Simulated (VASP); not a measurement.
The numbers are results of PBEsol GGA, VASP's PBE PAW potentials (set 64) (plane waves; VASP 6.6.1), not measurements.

VASP ran on this input.

File KPOINTS:
```
Automatic mesh
0
Gamma
17 17 17
0 0 0
```

### INCAR
```
SYSTEM = Mo
PREC = Accurate; ENCUT = 500; LREAL = .FALSE.
LASPH = .TRUE.
EDIFF = 1E-6; NELM = 100; ALGO = Normal
LMAXMIX = 4
ISMEAR = 1; SIGMA = 0.1
GGA = PS
IBRION = 2; NSW = 40; ISIF = 3
EDIFFG = -0.02; PSTRESS = 200
LWAVE = .FALSE.; LCHARG = .FALSE.
```

### POSCAR
```
Mo
1
   -1.5333636504     1.5333636504     1.5333636504
    1.5333636504    -1.5333636504     1.5333636504
    1.5333636504     1.5333636504    -1.5333636504
Mo
1
Direct
  0.0000000000   0.0000000000   0.0000000000
```

POTCAR, in this order: Mo_sv (PBE.64 set). Program: vasp_std.

Problem. What does the run give for the energy per atom (σ→0), volume per atom, band gap (on the k-mesh)?

Solution. 
energy per atom (σ→0): -1131.3 kJ/mol of atoms
band gap (on the k-mesh): none (metal, semimetal or under 0.01 eV)
volume per atom: 14.44 Å^3/atom

File OSZICAR:
```
...
   2 F= -.99229218E+01 E0= -.99231346E+01  d E =0.230662E-03
       N       E                     dE             d eps       ncg     rms          rms(c)
DAV:   1    -0.117276587370E+02    0.42571E-02   -0.65477E-02  3804   0.370E+00    0.654E-01
DAV:   2    -0.117253295191E+02    0.23292E-02   -0.47128E-03  3786   0.891E-01    0.109E-01
DAV:   3    -0.117251235435E+02    0.20598E-03   -0.81849E-04  3911   0.364E-01    0.997E-02
DAV:   4    -0.117251450182E+02   -0.21475E-04   -0.13385E-05  3815   0.437E-02    0.363E-03
DAV:   5    -0.117251450267E+02   -0.85233E-08   -0.10952E-06  2449   0.134E-02
   3 F= -.99231692E+01 E0= -.99233853E+01  d E =-.167017E-04
```

The compound is Mo in the bcc structure. This run relaxes it under an external pressure of 20 GPa. The F and E0 in OSZICAR's summary lines therefore include the pressure–volume term, while the energy per atom given above leaves it out. Symmetry was kept, so distortions that lower it aren't found.
